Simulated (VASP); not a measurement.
All values below come from PBE GGA with D4 dispersion, VASP's PBE PAW potentials (set 64) (plane waves; VASP 6.6.1).

A VASP calculation is set up with these files.

### KPOINTS
```
Automatic mesh
0
Gamma
11 11 11
0 0 0
```

File POSCAR:
```
Ge
3.9838680
  0.0000000000   0.7071067913   0.7071067913
  0.7071067913   0.0000000000   0.7071067913
  0.7071067913   0.7071067913   0.0000000000
Ge
2
Cart
  0.0000000000   0.0000000000   0.0000000000
  0.3535533957   0.3535533957   0.3535533957
```

INCAR:
```
SYSTEM = Ge
PREC = Accurate; ENCUT = 520; LREAL = .FALSE.
LASPH = .TRUE.
EDIFF = 1E-7; NELM = 100; ALGO = Normal
LMAXMIX = 4
ISMEAR = 1; SIGMA = 0.1
GGA = PE; IVDW = 13
ISIF = 2
LWAVE = .FALSE.; LCHARG = .FALSE.
```

POTCAR, in this order: Ge_d (PBE.64 set). Program: vasp_std.

### Question
What does the run give for the energy per atom (σ→0), dispersion energy, pressure, band gap (on the k-mesh)?

### Answer

- energy per atom (σ→0) = -465.8 kJ/mol of atoms
- dispersion energy = -0.662 eV per two-atom cell
- band gap (on the k-mesh) = 0.15 eV, at Γ and without spin–orbit coupling; the mesh doesn't contain the L point, where germanium's measured conduction-band minimum lies
- pressure = 2.19 GPa

**OSZICAR**
```
...
DAV:   7    -0.899172783908E+01    0.34707E-01   -0.60751E-02  2158   0.239E+00    0.160E-01
DAV:   8    -0.899350650839E+01   -0.17787E-02   -0.69300E-03  2320   0.125E+00    0.647E-02
DAV:   9    -0.899350275487E+01    0.37535E-05   -0.22038E-04  2586   0.288E-01    0.193E-02
DAV:  10    -0.899352152477E+01   -0.18770E-04   -0.10616E-04  2402   0.186E-01    0.741E-03
DAV:  11    -0.899352241262E+01   -0.88785E-06   -0.13144E-05  2500   0.702E-02    0.148E-03
DAV:  12    -0.899352261459E+01   -0.20197E-06   -0.56777E-07  2318   0.112E-02    0.227E-04
DAV:  13    -0.899352256543E+01    0.49155E-07   -0.27578E-08  1182   0.245E-03
   1 F= -.96558130E+01 E0= -.96558435E+01  d E =0.914096E-04
```

The compound is Ge in the diamond structure. This cell is one point of a volume scan, at 0.97 of the reference volume.
